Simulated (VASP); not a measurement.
OSZICAR of a VASP run on MnS (space group Fm-3m):

### OSZICAR
```
       N       E                     dE             d eps       ncg     rms          rms(c)
DAV:   1     0.300236852564E+03    0.30024E+03   -0.16551E+04   108   0.122E+03
DAV:   2     0.370705266854E+01   -0.29653E+03   -0.29081E+03    99   0.386E+02
DAV:   3    -0.248907207902E+02   -0.28598E+02   -0.28493E+02   128   0.110E+02
DAV:   4    -0.257019113645E+02   -0.81119E+00   -0.81011E+00   106   0.189E+01
DAV:   5    -0.257216131751E+02   -0.19702E-01   -0.19701E-01   129   0.317E+00    0.160E+01
DAV:   6    -0.221779485242E+02    0.35437E+01   -0.52844E+01   122   0.510E+01    0.140E+01
DAV:   7    -0.220525176442E+02    0.12543E+00   -0.52161E+00   108   0.199E+01    0.745E+00
DAV:   8    -0.220925021058E+02   -0.39984E-01   -0.44029E-01   129   0.502E+00    0.395E+00
DAV:   9    -0.221265765775E+02   -0.34074E-01   -0.15077E-01   115   0.193E+00    0.110E+00
DAV:  10    -0.221315140996E+02   -0.49375E-02   -0.41584E-02   129   0.162E+00    0.596E-01
DAV:  11    -0.221339590197E+02   -0.24449E-02   -0.20675E-03   113   0.436E-01    0.255E-01
DAV:  12    -0.221349850548E+02   -0.10260E-02   -0.17561E-03   108   0.326E-01    0.118E-01
DAV:  13    -0.221355998933E+02   -0.61484E-03   -0.64203E-04   106   0.193E-01    0.556E-02
DAV:  14    -0.221356210336E+02   -0.21140E-04   -0.80591E-05   122   0.663E-02    0.191E-02
DAV:  15    -0.221356337857E+02   -0.12752E-04   -0.80176E-06   106   0.212E-02    0.102E-02
DAV:  16    -0.221356361247E+02   -0.23391E-05   -0.23918E-06   113   0.959E-03    0.404E-03
DAV:  17    -0.221356365895E+02   -0.46472E-06   -0.66845E-07    82   0.623E-03
   1 F= -.22135637E+02 E0= -.22135637E+02  d E =-.385769E-12  mag=     0.0000
```

### Question
Which electronic solver shows in the log?

### Answer
It is blocked Davidson (ALGO = Normal, or the opening steps of other solvers). The INCAR had ALGO = Normal.

### Question
How was spin treated?

### Answer
Collinear spin (ISPIN = 2): the summary line carries one mag value, 0.00 μB in the cell. That is the total only: the run is antiferromagnetic, with opposite moments of 3.57 μB on the two Mn atoms.

### Question
Can the final energy be trusted as converged?

### Answer
Only electronically: the calculation finished and met its thresholds, but a single k-point is too few for this small cell. It stopped with EDIFF = 1E-6, NELM = 100 (PBEsol GGA, plane waves, VASP's PBE PAW potentials (set 64)).

The structure is a typed MnS crystal (Fm-3m). The cell was not relaxed at this level. The k-mesh is coarse (spacing up to 1.98 per Å, 2π included), so the energy shouldn't be taken as converged in it. The run is one of a series of settings (KPOINTS 1×1×1 Γ-centred mesh against the base run), some of them coarse on purpose.
